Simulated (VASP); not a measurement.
# BaZrO3 in VASP: further runs, part 2 of 2

VASP 6.6.1.

## 4. Single point, PBE (atom 2 (Zr) moved 0.08 Å along y)

The input, INCAR:

```
ALGO = Normal
EDIFF = 1E-6
ENCUT = 520
GGA = PE
ISIF = 2
ISMEAR = 0
LASPH = T
LCHARG = F
LREAL = F
LWAVE = F
NBANDS = 28
NELM = 60
PREC = Accurate
SIGMA = 0.05
```

The input, KPOINTS:

```
k-points
0
Gamma
  8 8 8
```

The input, POSCAR:

```
BaZrO3
1.0
    4.2283851526      0.0000000000      0.0000000000
    0.0000000000      4.2283851526      0.0000000000
    0.0000000000      0.0000000000      4.2283851526
Ba Zr O
1 1 3
Direct
    0.0000000000      0.0000000000      0.0000000000
    0.5000000000      0.5189197524      0.5000000000
    0.0000000000      0.5000000000      0.5000000000
    0.5000000000      0.5000000000      0.0000000000
    0.5000000000      0.0000000000      0.5000000000
```

Potentials or basis: VASP PAW PBE potentials, release 64 (Ba_sv, Zr_sv, O).

Run with:

```console
$ cat potpaw_PBE.64/Ba_sv/POTCAR potpaw_PBE.64/Zr_sv/POTCAR potpaw_PBE.64/O/POTCAR > POTCAR
$ mpirun -np 1 vasp_std > vasp.out
```

OUTCAR:

```text
EDIFF = 1E-6
   ENCUT = 520
   GGA = PE
   ISIF = 2
   ISMEAR = 0
   LASPH = T
   LREAL = F
   NELM = 60
   PREC = Accurate

 ion  position               nearest neighbor table
   1  0.000  0.000  0.000-   3 2.99   4 2.99   5 2.99   3 2.99   5 2.99   3 2.99   4 2.99   3 2.99
                             4 2.99   5 2.99   5 2.99   4 2.99   2 3.62   2 3.62   2 3.62   2 3.62
   2  0.500  0.519  0.500-   5 2.03   4 2.12   3 2.12   4 2.12   3 2.12   5 2.19   1 3.62   1 3.62
                             1 3.62   1 3.62   1 3.71   1 3.71   1 3.71   1 3.71
   3  0.000  0.500  0.500-   2 2.12   2 2.12   1 2.99   1 2.99   1 2.99   1 2.99
   4  0.500  0.500  0.000-   2 2.12   2 2.12   1 2.99   1 2.99   1 2.99   1 2.99
   5  0.500  0.000  0.500-   2 2.03   2 2.19   1 2.99   1 2.99   1 2.99   1 2.99

  LATTYP: Found a simple cubic cell.
 ALAT       =     4.2283851526

  Lattice vectors:

 A1 = (   4.2283851526,   0.0000000000,   0.0000000000)
 A2 = (   0.0000000000,   4.2283851526,   0.0000000000)
 A3 = (   0.0000000000,   0.0000000000,   4.2283851526)

Analysis of symmetry for initial positions (statically):
=====================================================================
 Subroutine PRICEL returns:
[... 174 lines left out ...]
  free energy    TOTEN  =       -41.69957401 eV

  energy without entropy =      -41.69957401  energy(sigma->0) =      -41.69957401

 E-fermi :   3.8661     XC(G=0): -10.6367

 val. band max:        3.6148474334   @ k =   0.5000   0.5000   0.5000
 cond. band min:       6.7415498016   @ k =   0.0000   0.0000   0.0000
 fundamental gap:      3.1267023682
 Fermi energy:         3.8660892721

 k-point     1 :       0.0000    0.0000    0.0000
  band No.  band energies     occupation
      1     -43.5522      2.00000
      2     -21.8107      2.00000
      3     -21.7050      2.00000
      4     -21.6788      2.00000
      5     -21.6788      2.00000
      6     -12.7208      2.00000
[... 733 lines left out ...]
     27      11.5395      0.00000
     28      11.8466      0.00000

 [... further k-points ...]
[... 5 lines left out ...]
  --------------------------------------------------------------------------------------
  -------------------------------------------------------------------------------------
  Total        0.3828138      0.8354975      0.3828138      0.0000000      0.0000000      0.0000000
  in kB        8.1128704     17.7064746      8.1128704      0.0000000      0.0000000      0.0000000
  external PRESSURE =      11.3107385 kB  Pullay stress =       0.0000000 kB

 VOLUME and BASIS-vectors are now :
 -----------------------------------------------------------------------------
  energy-cutoff  :      520.00
  volume of cell :       75.60
      direct lattice vectors                 reciprocal lattice vectors
     4.228385153  0.000000000  0.000000000     0.236496905  0.000000000  0.000000000
     0.000000000  4.228385153  0.000000000     0.000000000  0.236496905  0.000000000
     0.000000000  0.000000000  4.228385153     0.000000000  0.000000000  0.236496905

 POSITION                                       TOTAL-FORCE (eV/Angst)
 -----------------------------------------------------------------------------------
      0.00000      0.00000      0.00000        -0.000000      0.261749      0.000000
      2.11419      2.19419      2.11419        -0.000000     -0.649088     -0.000000
      0.00000      2.11419      2.11419        -0.000000      0.043822      0.000000
      2.11419      2.11419      0.00000        -0.000000      0.043822      0.000000
      2.11419      0.00000      2.11419         0.000000      0.299696      0.000000
 -----------------------------------------------------------------------------------
    total drift:                                0.000000      0.000313      0.000000

  FREE ENERGIE OF THE ION-ELECTRON SYSTEM (eV)
  ---------------------------------------------------
  free  energy   TOTEN  =       -41.6995740125 eV

  energy  without entropy=      -41.6995740125  energy(sigma->0) =      -41.69957401
```

OSZICAR:

```text
N       E                     dE             d eps       ncg     rms          rms(c)
DAV:   1     0.307041594106E+03    0.30704E+03   -0.21958E+04  4200   0.140E+03
DAV:   2    -0.283581280240E+02   -0.33540E+03   -0.32497E+03  5196   0.349E+02
DAV:   3    -0.487019630505E+02   -0.20344E+02   -0.20260E+02  6456   0.810E+01
DAV:   4    -0.493128771721E+02   -0.61091E+00   -0.60998E+00  5920   0.111E+01
DAV:   5    -0.493233631309E+02   -0.10486E-01   -0.10485E-01  5912   0.123E+00    0.278E+01
DAV:   6    -0.418047656975E+02    0.75186E+01   -0.39183E+01  4964   0.381E+01    0.121E+01
DAV:   7    -0.417155417933E+02    0.89224E-01   -0.29280E+00  5832   0.927E+00    0.745E+00
DAV:   8    -0.417020909662E+02    0.13451E-01   -0.37252E-01  5124   0.438E+00    0.729E-01
DAV:   9    -0.416980677013E+02    0.40233E-02   -0.60506E-02  5752   0.137E+00    0.537E-01
DAV:  10    -0.416999225812E+02   -0.18549E-02   -0.16428E-02  5740   0.104E+00    0.245E-01
DAV:  11    -0.416995118150E+02    0.41077E-03   -0.20685E-03  5220   0.367E-01    0.404E-02
DAV:  12    -0.416995671831E+02   -0.55368E-04   -0.16176E-04  5032   0.865E-02    0.332E-02
DAV:  13    -0.416995737078E+02   -0.65247E-05   -0.25818E-05  5788   0.342E-02    0.524E-03
DAV:  14    -0.416995740125E+02   -0.30468E-06   -0.36825E-06  5240   0.126E-02
   1 F= -.41699574E+02 E0= -.41699574E+02  d E =-.720833E-15
```

stdout:

```text
POSCAR found type information on POSCAR BaZrO
 POSCAR found :  3 types and       5 ions
 scaLAPACK will be used
 LDA part: xc-table for (Slater+PW92), standard interpolation
 POSCAR, INCAR and KPOINTS ok, starting setup
 FFT: planning ... GRIDC
 FFT: planning ... GRID_SOFT
 FFT: planning ... GRID
 WAVECAR not read
 entering main loop
```

Wall time 74 s (1 thread of AMD EPYC 9R45 (Zen 5), shared host); peak memory 0.26 GiB.

Results:

- Free energy: -41.6996 eV
- Pressure: 1.1 GPa
- Largest force: 0.649 eV/Å
- Band gap on the k mesh: 3.13 eV (least direct gap 3.43 eV)

Forces in eV/Å, atoms in the order of the input:
```
Ba   0.000  0.262  0.000
Zr   0.000 -0.649  0.000
O    0.000  0.044  0.000
O    0.000  0.044  0.000
O    0.000  0.300  0.000
```

Stress tensor (GPa, compression positive):
```
0.81 0.00 0.00
0.00 1.77 0.00
0.00 0.00 0.81
```

Caveat: the cell differs from its parent crystal (atom 2 (Zr) moved 0.08 Å along y); spin-orbit coupling is left out, which moves the levels of the heavy elements. A k mesh can miss the band edges.

## 5. The runs side by side

```csv
level,U,cell,gap on the mesh (eV),pressure (GPa)
RPBE+U,Zr d U = 2.0 eV,"a = 4.228 Å, 5 atoms, atomic positions A",3.47,6.1
PBE,-,"a = 4.228, b = 4.228, c = 4.144 Å, 5 atoms, atomic positions A",3.11,4.2
PBE,-,"a = 4.228 Å, 5 atoms, atomic positions B",3.13,1.1
```

Alike in all rows: task single point; potentials or basis VASP PAW PBE potentials, release 64 (Ba_sv, Zr_sv, O); no spin polarisation; k mesh 8 × 8 × 8; cutoff (eV) 520; smearing gaussian 0.05 eV.

Caveats: spin-orbit coupling is left out, which moves the levels of the heavy elements; the cell stands under pressure (at least some runs); the PAW data sets were made with another functional, which shifts forces and pressure a little (at least some runs).

Absolute energies hang on the potentials; compare differences alone.
